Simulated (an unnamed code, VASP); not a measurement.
LiV: VASP beside the unnamed code

File INCAR:

```
  ALGO = Normal
  EDIFF = 1E-6
  EDIFFG = -0.01
  ENCUT = 600
  GGA = PE
  IBRION = 2
  ISIF = 3
  ISMEAR = -1
  LASPH = T
  LCHARG = F
  LREAL = F
  LWAVE = F
  NELM = 60
  NSW = 60
  PREC = Accurate
  SIGMA = 0.0145
```

KPOINTS

```
k-points
0
Gamma
  6 6 6
```

The input POSCAR:

```
LiV
1.0
    0.0000000000      2.3853890000      2.3853890000
    2.3853890000      0.0000000000      2.3853890000
    2.3853890000      2.3853890000      0.0000000000
Li V
1 1
Direct
    0.5000000000      0.5000000000      0.5000000000
    0.0000000000      0.0000000000      0.0000000000
```

Input for the unnamed code:

```yaml
crystal:
  lattice:
    - [0.0, 2.385389, 2.385389]
    - [2.385389, 0.0, 2.385389]
    - [2.385389, 2.385389, 0.0]
  atoms:
    - { symbol: Li, position: [0.5, 0.5, 0.5] }
    - { symbol: V, position: [0.0, 0.0, 0.0] }
  symmetry: { tolerance: 0.0003 }
kpoints:
  mp_grid: { grid: [6, 6, 6], shift: [0, 0, 0] }
magnetization:
  spin_polarized: false
scf:
  occupations: { method: fermi_dirac, width: 0.0145 }
hamiltonian:
  pseudopotentials: { kind: paw }
  xc: pbe
basis:
  ecutwfc: "450 eV"
output:
  forces: true
  stress: true
  eigenvalues: true
  write_density: true
  write_potential: true
  elf: true
  volumetric_format: npy
relax:
  max_steps: 40
  cell: {}
```

The cell was built by a generator and needn't be a form met in nature.

Alike in both runs: task relaxation of cell and atoms; functional PBE; k mesh 6 × 6 × 6; occupations fermi-dirac, width 0.0145 eV; no spin polarisation.

|  | VASP | unnamed code |
| --- | --- | --- |
| version | VASP 6.6.1 | unnamed code |
| potentials or method | VASP PAW PBE potentials, release 64 (Li_sv, V_sv) | PAW plane waves |
| plane-wave cutoff (eV) | 600 | 450 |
| valence electrons in the cell | 16 | 16 |

```tsv
	VASP	unnamed code	unnamed code less VASP
gap on the k mesh at the Fermi level, each at its own relaxed structure (eV)	none	none	-
relaxed volume (Å³/atom)	14.00	13.98	-0.014
relaxed cell length with the largest relative difference (Å)	3.408	3.407	-0.0011
energy change over the relaxation (meV/atom)	-3	-3	0.0
```

A gap of «none» marks a metal or a gap that the smearing closes.

Caveats: the k mesh is coarse (spacing up to 0.38 Å⁻¹), so the values aren't converged; the cutoff is under 1.25 times the usual one of these potentials, so pressure, stress and relaxed cells hold a basis-set (Pulay) error (VASP).

Cost of the runs:

- unnamed code: 2.2 s of wall time on 1 thread of an Intel Xeon Platinum 8488C (Sapphire Rapids), started by `dft run input.yaml --threads 1 --pin off --max-ram 2560MiB --backend cpu --events-out ev --progress --plain --runs-dir out`.

Each time is that of a single run on a host shared with other jobs, which can slow it. The unnamed code's time covers its whole relaxation, of 4 steps. The unnamed code was a development build. These times show the scale of the cost.
